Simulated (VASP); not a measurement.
Method: LDA (Ceperley-Alder, Perdew-Zunger), VASP's LDA PAW potentials (set 64) (plane waves; VASP).

Gaps are without spin-orbit coupling.

- volume per atom = 23.44 Å^3/atom
- band gap (over mesh and band path) = 0.49 eV
- smallest direct gap (over mesh and band path) = 0.60 eV

Task: Which relaxed crystal gives these values?
A. KMgF3, Pm-3m (221)
B. AgI, P6_3mc (186)
C. MgSe, P6_3mc (186)
D. Ga2Se3, Imm2 (44)

Result: D, Ga2Se3, Imm2 (44)
